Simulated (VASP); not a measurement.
Calculation: PBE GGA, VASP's PBE PAW potentials (set 64) (plane waves; VASP 6.6.1).

VASP ran on this input.

File POSCAR:
```
Cu3Au
1
    3.7774966849    -0.0000000000     0.0000000000
    0.0000000000     3.7774966849    -0.0000000000
   -0.0000000000     0.0000000000     3.7774966849
Cu Au
3 1
Direct
  0.0000000000   0.5000000000   0.5000000000
  0.5000000000   0.0000000000   0.5000000000
  0.5000000000   0.5000000000   0.0000000000
  0.0000000000   0.0000000000   0.0000000000
```

File KPOINTS:
```
k-points along high-symmetry lines
15
Line-mode
Reciprocal
  0.000000   0.000000   0.000000 ! GAMMA
  0.000000   0.500000   0.000000 ! X

  0.000000   0.500000   0.000000 ! X
  0.500000   0.500000   0.000000 ! M

  0.500000   0.500000   0.000000 ! M
  0.000000   0.000000   0.000000 ! GAMMA

  0.000000   0.000000   0.000000 ! GAMMA
  0.500000   0.500000   0.500000 ! R

  0.500000   0.500000   0.500000 ! R
  0.000000   0.500000   0.000000 ! X

  0.500000   0.500000   0.500000 ! R
  0.500000   0.500000   0.000000 ! M
```

INCAR:
```
SYSTEM = Cu3Au
PREC = Accurate
ENCUT = 400
EDIFF = 1E-7
NELM = 100
ALGO = Normal
LREAL = .FALSE.
LASPH = .TRUE.
ISMEAR = 0
SIGMA = 0.05
GGA = PE
LMAXMIX = 6
LWAVE = .FALSE.
LCHARG = .FALSE.
LORBIT = 11
ICHARG = 11
```

POTCAR, in this order: Cu Au (PBE.64 set). Program: vasp_std. Read from the step before: CHGCAR.

Output

### OSZICAR
```
       N       E                     dE             d eps       ncg     rms          rms(c)
DAV:   1     0.328681172518E+03    0.32868E+03   -0.17833E+04  4808   0.230E+03
DAV:   2     0.168623689451E+02   -0.31182E+03   -0.30245E+03  4736   0.411E+02
DAV:   3    -0.119568361239E+02   -0.28819E+02   -0.27664E+02  5574   0.163E+02
DAV:   4    -0.127620001487E+02   -0.80516E+00   -0.78781E+00  5980   0.291E+01
DAV:   5    -0.127772348437E+02   -0.15235E-01   -0.15230E-01  6536   0.306E+00
DAV:   6    -0.127776699221E+02   -0.43508E-03   -0.43506E-03  6560   0.447E-01
DAV:   7    -0.127776784400E+02   -0.85179E-05   -0.85183E-05  6656   0.596E-02
DAV:   8    -0.127776787225E+02   -0.28242E-06   -0.28242E-06  4476   0.813E-03
DAV:   9    -0.127776787297E+02   -0.71950E-08   -0.70302E-08  3040   0.164E-03
   1 F= -.12777679E+02 E0= -.12775914E+02  d E =-.352899E-02
```

**OUTCAR**
```
 val. band max:        7.5425675064   @ k =   0.3929   0.3929   0.0000

 cond. band min:       7.5508659882   @ k =   0.4286   0.5000   0.4286



 k-point     1 :       0.0000    0.0000    0.0000
  band No.  band energies     occupation
      1      -1.4886      2.00000
      2       1.7241      2.00000
      3       1.7241      2.00000
      4       2.5185      2.00000
      5       2.5185      2.00000
      6       2.5185      2.00000
      7       3.5324      2.00000
      8       4.9160      2.00000
      9       4.9160      2.00000
     10       4.9160      2.00000
     11       5.7345      2.00000
     12       5.7345      2.00000
     13       6.3112      2.00000
     14       6.3321      2.00000
     15       6.3321      2.00000
     16       6.4505      2.00000
     17       6.4505      2.00000
     18       6.4505      2.00000
     19       6.5654      2.00000
     20       6.5654      2.00000
     21       6.5654      2.00000
     22       9.2537      0.00000
     23       9.2537      0.00000
     24       9.2537      0.00000
     25      13.7777      0.00000
     26      15.2903      0.00000

 k-point     2 :       0.0000    0.0357    0.0000
  band No.  band energies     occupation
      1      -1.4735      2.00000
      2       1.7296      2.00000
      3       1.7313      2.00000
      4       2.5213      2.00000
      5       2.5218      2.00000
      6       2.5218      2.00000
      7       3.5356      2.00000
      8       4.9119      2.00000
      9       4.9188      2.00000
     10       4.9188      2.00000
     11       5.7294      2.00000
     12       5.7362      2.00000
     13       6.3072      2.00000
     14       6.3256      2.00000
     15       6.3282      2.00000
     16       6.4340      2.00000
     17       6.4340      2.00000
     18       6.4502      2.00000
     19       6.5406      2.00000
     20       6.5406      2.00000
     21       6.5651      2.00000
     22       9.1515      0.00000
     23       9.3023      0.00000
...
```

The density is held fixed in this step, so its total energy and stress have no physical meaning. Unless said otherwise, spin-orbit coupling is left out, though it shifts the bands of the heavy elements here.

The compound is Cu3Au in the L1_2 structure. It was relaxed first.
